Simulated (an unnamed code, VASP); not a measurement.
# Te2MoPtSeS (1T-PtSSe under 2H-MoTe2, AC): VASP beside the unnamed code

One calculation is typed for both programs; each brings its own data sets. How far apart do they land? Of the first pair: The structure shown is the start of the unnamed-code relaxation below; VASP solves that cell, so the two are compared at the walk's first step.

Method: plane waves, with VASP 6.6.1 beside it; PBE with D3(BJ), in the unnamed code.

### Step 1. The starting structure

The cell holds 6 atoms: 1 Se, 1 Pt, 1 S, 2 Te and 1 Mo. Its edges and angles: a = 3.605 Å, b = 3.605 Å, c = 49.047 Å, α = 90.0°, β = 90.0°, γ = 120.0°. Vacuum lies along c.

### Step 2. The unnamed code: relaxation, PBE with D3(BJ)

The unnamed code runs on its default PAW (the set named soft_2) files.

The two programs are compared at the cell with which this relaxation starts, whose forces are those of its first step.

The input, input.yaml:

```yaml
crystal:
  lattice:
    - [3.605, 0.0, 0.0]
    - [-1.8025, 3.1220215806, 0.0]
    - [0.0, 0.0, 49.0465102773]
  atoms:
    - { symbol: Se, position: [0.6666666667, 0.3333333333, 0.4077762085] }
    - { symbol: Pt, position: [0.0, 0.0, 0.4328132692] }
    - { symbol: S, position: [0.3333333333, 0.6666666667, 0.4510495756] }
    - { symbol: Te, position: [0.0, 0.0, 0.5152743285] }
    - { symbol: Mo, position: [0.6666666667, 0.3333333333, 0.55374906] }
    - { symbol: Te, position: [0.0, 0.0, 0.5922237915] }
  periodic: [true, true, false]
kpoints:
  mp_grid: { grid: [12, 12, 1] }
hamiltonian:
  xc: pbe
  dispersion: d3bj
scf:
  occupations: { method: fermi_dirac, width: 0.05 }
  convergence: { dr2_threshold: 1.0e-09 }
relax:
  f_tol: 0.004
  max_steps: 90
  cell: {}
output:
  write_potential: true
  write_density: true
  volumetric_format: npy
```

The run is started by

```sh
dft run input.yaml --threads 4 --pin off --max-ram 8192MiB --backend cpu --events-out ev --progress --plain --runs-dir out
```

Numbers of over 12 decimals in the logs are rounded to 6 here.

Output:

```text
Warning: relax.cell: scf.convergence.dr2_threshold = 1e-9 eV is looser than the 1.65394254821e-10 eV advised for a relaxation that steers and ends on the stress (1e-10 eV for each atom of the cell: 6, times the square of relax.cell.stress_2d_tol = 0.05 N/m over 19.0 Å (the atoms' height at the walk's start and 5 Å past either face), 2.625e-2 GPa, over a crystal's default 0.05). What an SCF threshold leaves in a stress goes as its square root, and in the free energy as the threshold itself, and one threshold admits the most on a small cell: [figures from the program's tests cut] Set scf.convergence.dr2_threshold to 1.65394254821e-10 eV or tighter. [rest of the remark cut]
Engine: dft, aarch64-unknown-linux-gnu
Pseudopotentials: kind: paw
Pseudopotential: Se, paw, valence charge 16, recommended cutoff 420 eV (normal), Se.paw
Pseudopotential: Pt, paw, valence charge 18, recommended cutoff 420 eV (normal), Pt.paw
Pseudopotential: S, paw, valence charge 6, recommended cutoff 420 eV (normal), S.paw
Pseudopotential: Te, paw, valence charge 16, recommended cutoff 420 eV (normal), Te.paw
Pseudopotential: Mo, paw, valence charge 14, recommended cutoff 420 eV (normal), Mo.paw
Functional definition: PBE
  parameter kappa = 0.804
  parameter beta = 0.066725
  exchange = pbe_x(kappa = kappa, mu = beta*pi^2/3)
  correlation = pbe_c(beta = beta)
Crystal: 6 atoms, lattice volume = 552.013 Å³
Basis set: ecut = 420 eV, 10675 PW (Γ), exchange–correlation on 50×50×720 points (8 copies of the dense FFT grid, shifted against one another)
Bands: 52, of which v1, the nominal top of the filled ones, is band 43 counted from 1 (42 counted from 0)
Symmetry: 6 space group operations
Space group: P3m1 (ITA 156), of the structure as read, at distance tolerance 8.2e-5 Å
k-points: 19 of 144 (time reversal used)
Non-local potential: Se, projectors of the file, l = 0: 2, l = 1: 2, l = 2: 3, l = 3: 1
Non-local potential: Pt, projectors of the file, l = 0: 3, l = 1: 2, l = 2: 2, l = 3: 1
Non-local potential: S, projectors of the file, l = 0: 2, l = 1: 2, l = 2: 2
Non-local potential: Te, projectors of the file, l = 0: 2, l = 1: 2, l = 2: 2, l = 3: 2
Non-local potential: Mo, projectors of the file, l = 0: 3, l = 1: 2, l = 2: 2, l = 3: 1
PAW form: soft (Blöchl's): semilocal exchange-correlation on the pseudo side does not see the compensation charge
PAW one-centre angular grid: Se, 590 points (default); XC on 64 Gauss nodes
PAW one-centre angular grid: Pt, 590 points (default); XC on 64 Gauss nodes
PAW one-centre angular grid: S, 110 points (default); XC on 64 Gauss nodes
PAW one-centre angular grid: Te, 590 points (default); XC on 64 Gauss nodes
PAW one-centre angular grid: Mo, 590 points (default); XC on 64 Gauss nodes
Initial density: superposition of atomic densities (neutral atoms: chi_scale 0, normalization atom), corrected by the library's trained network
Initial wavefunctions: pseudopotential atomic-orbital guess
Functional: x = pbe(κ = 0.804, μ = 0.219515), c = pbe(β = 0.066725)
SCF iter   1: F=—  HF=-37813.368362 eV  |F-HF|=—  |Δ(HF+E_count)|=         —  Δρ=2.51e-3  dr2=4.38e-1  ethr=1.77e-3  ⟨swp⟩=19.5  Hψ=6751  notcnv=0
preconditioner: auto → Resta (q_TF=auto, 2.001 Å⁻¹)  ε∞=2.4  [insulator: Δε(μ)=0.797 eV  Ē_g=8.390 eV  σ=0.050 eV  W_gap=1.00  n_scr=30 (ndim 8)  ℏωp=10.0 eV  f_vac=0.738  D(μ)=0.00/eV (n_scr^D=0)  ε∞_Penn≈2.4  vacuum switching on, ρ_ref=5.1e-3 e/Å³]
SCF iter   2: F=—  HF=-37813.653449 eV  |F-HF|=—  |Δ(HF+E_count)|=   2.85e-1  Δρ=1.13e-2  dr2=2.76e1  ethr=5.10e-4  ⟨swp⟩=4.6  Hψ=2031  notcnv=0  defer=31  recentre
preconditioner: auto → LDOS  [metal: Δε(μ)=0.045 eV  Ē_g=8.546 eV  σ=0.050 eV  W_gap=0.22  n_scr=30 (ndim 8)  ℏωp=10.0 eV  f_vac=0.737  D(μ)=5.84/eV (n_scr^D=20)  β→1.0]
SCF iter   3: F=—  HF=-37813.366269 eV  |F-HF|=—  |Δ(HF+E_count)|=   2.87e-1  Δρ=2.11e-3  dr2=3.49e-1  ethr=5.10e-4  ⟨swp⟩=4.1  Hψ=1794  notcnv=0  defer=39
SCF iter   4: F=—  HF=-37813.352405 eV  |F-HF|=—  |Δ(HF+E_count)|=   1.39e-2  Δρ=1.48e-3  dr2=1.75e-1  ethr=4.06e-4  ⟨swp⟩=3.1  Hψ=1433  notcnv=0  defer=34
SCF iter   5: F=—  HF=-37813.342392 eV  |F-HF|=—  |Δ(HF+E_count)|=   1.00e-2  Δρ=6.55e-4  dr2=3.21e-2  ethr=2.04e-4  ⟨swp⟩=3.1  Hψ=1328  notcnv=0  defer=35
SCF iter   6: F=—  HF=-37813.341645 eV  |F-HF|=—  |Δ(HF+E_count)|=   7.47e-4  Δρ=3.81e-4  dr2=2.07e-2  ethr=3.73e-5  ⟨swp⟩=2.1  Hψ=1355  notcnv=0  defer=34
[...]
SCF iter   3: F=—  HF=-37814.341340 eV  |F-HF|=—  |Δ(HF+E_count)|=   1.60e-8  Δρ=2.81e-6  dr2=2.41e-7  ethr=1.17e-10  ⟨swp⟩=2.8  Hψ=2125  notcnv=0
SCF iter   4: F=—  HF=-37814.341340 eV  |F-HF|=—  |Δ(HF+E_count)|=   1.78e-8  Δρ=1.02e-6  dr2=2.71e-8  ethr=1.17e-10  ⟨swp⟩=2.9  Hψ=1520  notcnv=0
SCF iter   5: F=—  HF=-37814.341340 eV  |F-HF|=—  |Δ(HF+E_count)|=   1.51e-9  Δρ=3.74e-7  dr2=1.06e-9  ethr=3.15e-11  ⟨swp⟩=3.2  Hψ=1526  notcnv=0
iter 6 met the thresholds in force, and the SCF goes on: an eigenvalue changes by 1.38 meV, over its tolerance of 1.05 meV (output.eigenvalues, Limitations)
SCF iter   6: F=-37814.341340 eV  HF=-37814.341340 eV  |F-HF|=2.11e-10  |Δ(HF+E_count)|=  7.20e-10  Δρ=1.41e-7  dr2=1.03e-10  ethr=1.16e-12  ⟨swp⟩=17.5  Hψ=8093  notcnv=0
SCF iter   7: F=-37814.341340 eV  HF=-37814.341340 eV  |F-HF|=9.46e-11  |Δ(HF+E_count)|=  6.04e-10  Δρ=5.32e-8  dr2=4.82e-11  ethr=1.00e-12  ⟨swp⟩=8.8  Hψ=6027  notcnv=0
SCF 7 converged in 7 iterations: F = -37814.341340 eV  dr2 = 4.82e-11
relax step   7: F+E_penalty+E_count = -37814.34133980 eV  Δ(F+E_penalty+E_count) = +5.674e-4 eV  max|allowed force component| = 3.211e-3 eV/Å  Δτ_max = 0.0000 Å  P = +0.040 N/m  Ω = 540.193 Å³  fix = [c, alpha, beta]  reactions: c +0.000 N/m  stress off target by 4.05e-2 N/m on what of the cell is left free  SCF on the basis re-selected at this cell (its energy is not comparable with the rows above)  (7 SCF iters)
basis re-selected at this cell: Δ(F+E_penalty+E_count) = +5.674e-4 eV, ΔP = -0.002 N/m vs the last step (what re-selecting the basis moved, of the pressure what is left beyond the Pulay correction that the steps carried, after the strain that the cell walked since its last selection, with what the two solves' SCF thresholds leave and, on support functions, any second-order correction that the steps lacked; it is no measure of the basis error at this ecutwfc). The dense FFT grid was sized anew with the basis: this SCF ran on 24×24×360 points, the steps before it on 25×25×360, so part of this shift can come from that change (see relax.cell in the input reference). [rest of the remark cut]
WARN: The output density's exchange-correlation potential varies sharply where the density is thin. Do not read a vacuum level from v_tot or v_xc, or from such a field of the output density. On a cell that repeats whose density bears no net charge and no dipole along the vacuum's axis use v_es (v_loc + v_h of the components); under efield.dipole_correction with no amplitude use v_es + v_field, which holds any externa [...]
SCF converged after 7 iterations
an eigenvalue changed by more than its tolerance at an iteration that met the thresholds in force, so the SCF went on 1 time: the last check found none over its tolerance
Free energy (F): -37814.341340 eV
Harris-Foulkes:  -37814.341340 eV  (|F-HF|=9.46e-11)
Internal energy: -37814.340244 eV  (E = F + TS)
E sigma→0 (E₀):  -37814.340792 eV
Entropy (-TS):   -0.001095 eV (-0.183 meV/atom)
Fermi energy:    -4.483373 eV
--- Per-component energies (eV) ---
  E_band       = -2677.725245
  E_kinetic    = 1666.545083
  E_local      = -514093.353965  (includes V_loc(G=0)·N_el)
  E_nonlocal   = -844.131702
  E_hartree    = 256250.057296
  E_xc         = -895.772239
  E_vxc        = -926.623794  (∫ρ·V_xc dr)
  E_paw        = -24492.638629  (= ΣΔE_a)
  E_vpaw       = -980.274065  (= ΣTr[D̂ρ^β])
  E_aug_tail   = -0.000748  (compensation charges beyond the density's cutoff)
  E_ewald      = 244597.427385
  E_disp       = -2.472725  (pairwise vdW)
  E_smearing   = -0.001095  (= −TS)
  E_closure    = 0.000000  (closes the sum)
  Σ components = -37814.341340   (vs F -37814.341340, Δ=0.00e0)
--- Forces (eV/Å), atoms counted from 1 ---
  atom   1  Se     0.00000000     0.00000000    -0.00027290
  atom   2  Pt     0.00000000    -0.00000000    -0.00321079
  atom   3  S      0.00000000    -0.00000000     0.00298859
  atom   4  Te     0.00000000    -0.00000000     0.00028157
  atom   5  Mo     0.00000000     0.00000000     0.00072628
  atom   6  Te     0.00000000    -0.00000000    -0.00051344
  max |Σ_I F_I| component: 6.92e-7 eV/Å
--- 2D stress c σ (N/m, compression-positive) ---
        0.040495      -0.000000       0.000000
       -0.000000       0.040495      -0.000000
        0.000000      -0.000000       0.000000
  P = ½ c Tr σ = 0.0405 N/m
--- Band table (eV; the first three rows and the last of 19) ---
  k-point 0: bands = [... 39 lower, -5.6877, -5.6502, -5.6502, -4.7331, -2.6783, -2.6783, -1.7231, -1.7231, ... 5 higher]
  k-point 1: bands = [... 39 lower, -5.8202, -5.7574, -5.3790, -4.6911, -3.1554, -2.8007, -2.0847, -1.9126, ... 5 higher]
  k-point 2: bands = [... 39 lower, -5.9778, -5.8113, -5.3630, -4.9139, -3.8695, -3.0300, -2.6888, -2.4290, ... 5 higher]
  k-point 18: bands = [... 39 lower, -6.7293, -6.5406, -6.3602, -4.7435, -4.1545, -3.7559, -3.6061, -2.6502, ... 5 higher]
  the weakly bound empty levels are not read free of the cell's end (no_gap_told)
--- Relaxed structure (6 steps of the walk, 6 accepted, 1 SCFs on fresh bases) ---
  F+E_penalty+E_count = -37814.34133980 eV   max|allowed force component| = 3.211e-3 eV/Å   (the final SCF, on the basis selected at the relaxed cell)
  cell:  # Å, volume = 540.1928 Å³
    - [3.566195, 0, 0]
    - [-1.783097, 3.088415, 0]
    - [0, 0, 49.0465102773]
  atoms:
    - { symbol: Se, position: [0.666667, 0.333333, 0.403530] }
    - { symbol: Pt, position: [1.9613578624596023e-17, -8.635067969261896e-17, 0.431955] }
    - { symbol: S, position: [0.333333, 0.666667, 0.457339] }
    - { symbol: Te, position: [2.083851226842624e-17, -8.635067969261896e-17, 0.516849] }
    - { symbol: Mo, position: [0.666667, 0.333333, 0.553319] }
    - { symbol: Te, position: [1.8872392008650133e-17, -8.635067969261896e-17, 0.589893] }
```

It took 4.5 min on 4 threads of Arm Neoverse N1, shared host; peak memory 1.2 GiB.

Reading the cycles: dr2 is the Hartree energy of the density residual (eV), the measure of convergence; HF is the Harris–Foulkes estimate of the energy, which meets the free energy F at convergence.

### Step 3. VASP: single point, PBE with D3(BJ), start cell, pair 1

The same cell, functional, mesh and smearing now go to VASP, with its own data sets.

Lines of VASP's logs that name or quote its potential files are left out.

The input, INCAR:

```
SYSTEM = Te2MoPtSeS
PREC = Accurate
ENCUT = 400
EDIFF = 1E-06
NELM = 120
ISMEAR = -1
SIGMA = 0.05
LREAL = .FALSE.
ALGO = Normal
GGA = PE
IVDW = 12
NBANDS = 30
LASPH = .TRUE.
LORBIT = 11
LWAVE = .FALSE.
LCHARG = .FALSE.
ISIF = 2
LDIPOL = .TRUE.
IDIPOL = 3
DIPOL = 0.5 0.5 0.492
LVHAR = .TRUE.
GGA_COMPAT = .FALSE.
EFERMI = MIDGAP
NELMDL = -8
KPAR = 2
```

The input, POSCAR:

```
Te2MoPtSeS
1.0
    3.6050000000      0.0000000000      0.0000000000
   -1.8025000000      3.1220220000      0.0000000000
    0.0000000000      0.0000000000     49.0465100000
Se Pt S Te Mo
1 1 1 2 1
Direct
    0.6666666667      0.3333333333      0.4077762108
    0.0000000000      0.0000000000      0.4328132624
    0.3333333333      0.6666666667      0.4510495854
    0.0000000000      0.0000000000      0.5152743386
    0.0000000000      0.0000000000      0.5922237892
    0.6666666667      0.3333333333      0.5537490639
```

The input, KPOINTS:

```
Automatic mesh
0
Gamma
12 12 1
0 0 0
```

The projector-augmented-wave data sets are Se, Pt, S, Te and Mo_sv (PBE family, release 64).

The run is started by

```sh
mpirun -np 2 vasp_std
```

Output:

```text
[banner, memory and clock lines left out]
running    2 mpi-ranks, on    1 nodes
 distrk:  each k-point on    1 cores,    2 groups
 distr:  one band on    1 cores,    1 groups

 POSCAR found type information on POSCAR SePtS TeMo
 POSCAR found :  5 types and       6 ions
 LDA part: xc-table for (Slater+PW92), standard interpolation
 POSCAR, INCAR and KPOINTS ok, starting setup
 FFT: planning ... GRIDC
 FFT: planning ... GRID_SOFT
 FFT: planning ... GRID
 WAVECAR not read
 entering main loop
       N       E                     dE             d eps       ncg     rms          rms(c)
DAV:   1     0.316623757309E+03    0.31662E+03   -0.17294E+04  1444   0.959E+02
DAV:   2     0.343896322316E+01   -0.31318E+03   -0.30362E+03  1640   0.211E+02
DAV:   3    -0.324888421097E+02   -0.35928E+02   -0.35093E+02  1436   0.715E+01
DAV:   4    -0.337866646678E+02   -0.12978E+01   -0.12734E+01  1648   0.138E+01
DAV:   5    -0.338127035272E+02   -0.26039E-01   -0.25918E-01  1432   0.202E+00
DAV:   6    -0.338135509983E+02   -0.84747E-03   -0.84693E-03  1612   0.351E-01
DAV:   7    -0.338135800676E+02   -0.29069E-04   -0.29068E-04  1518   0.577E-02
DAV:   8    -0.338135808433E+02   -0.77568E-06   -0.77555E-06  1358   0.858E-03    0.243E+01
DAV:   9    -0.323823503329E+02    0.14312E+01   -0.96499E+00  1214   0.237E+01    0.140E+01
DAV:  10    -0.328928230777E+02   -0.51047E+00   -0.55763E+00  1214   0.174E+01    0.111E+01
DAV:  11    -0.343542998252E+02   -0.14615E+01   -0.14622E+01  1218   0.178E+01    0.127E+01
DAV:  12    -0.361719332221E+02   -0.18176E+01   -0.79025E+01  1470   0.275E+01    0.264E+01
DAV:  13    -0.359008834027E+02    0.27105E+00   -0.15397E+00  1320   0.425E+00    0.249E+01
DAV:  14    -0.342714457426E+02    0.16294E+01   -0.21820E-01  1422   0.233E+00    0.175E+01
[...]
DAV:  44    -0.317995889028E+02    0.37104E-02   -0.13952E-03  1420   0.347E-01    0.474E-01
DAV:  45    -0.317988198049E+02    0.76910E-03   -0.55580E-04  1384   0.118E-01    0.450E-01
DAV:  46    -0.317988009213E+02    0.18884E-04   -0.80372E-05  1230   0.323E-02    0.449E-01
DAV:  47    -0.317986689841E+02    0.13194E-03   -0.78434E-06  1302   0.185E-02    0.438E-01
DAV:  48    -0.317979132272E+02    0.75576E-03   -0.40382E-04  1368   0.129E-01    0.337E-01
DAV:  49    -0.317971758364E+02    0.73739E-03   -0.67230E-04  1400   0.180E-01    0.268E-01
DAV:  50    -0.317972322146E+02   -0.56378E-04   -0.18739E-04  1230   0.579E-02    0.259E-01
DAV:  51    -0.317972313500E+02    0.86459E-06   -0.68542E-06  1402   0.107E-02
   1 F= -.34215653E+02 E0= -.34214725E+02  d E =-.185526E-02
```

[end of part 1 of 2]

[Lines on the potential files, build, host, timing and source positions are cut from VASP's logs without a mark.]

[Logs are printed without paths, hosts, clocks, repeated set-up lines and the standing remarks that a program may print on its own settings, such as how far it seeks lower states.]

[Hosts, paths, dates, database ids (printed as entryN), source tags and the programs' standing remarks are cut or masked in the printed files.]

[VASP runs that did not converge can be left out without a line of their own.]
